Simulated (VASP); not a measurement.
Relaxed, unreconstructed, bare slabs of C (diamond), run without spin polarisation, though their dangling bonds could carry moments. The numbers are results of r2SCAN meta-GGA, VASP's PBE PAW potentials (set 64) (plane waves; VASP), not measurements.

Slab and bulk use different k-meshes, so the surface energy is good to a few per cent at best.

Order the faces (100) [12 atoms], (111) [10 atoms] by surface energy, lowest first.

(111) [10 atoms] (6.15 J/m²), (100) [12 atoms] (8.99 J/m²)

And what are their work functions?

(100) [12 atoms] 7.53 eV, (111) [10 atoms] 4.92 eV.

Runs of the series that failed, ran out of time, didn't relax or are held back are left out, and each face is given by its thickest slab.

The cell is a thin slab with vacuum, built from C (diamond).
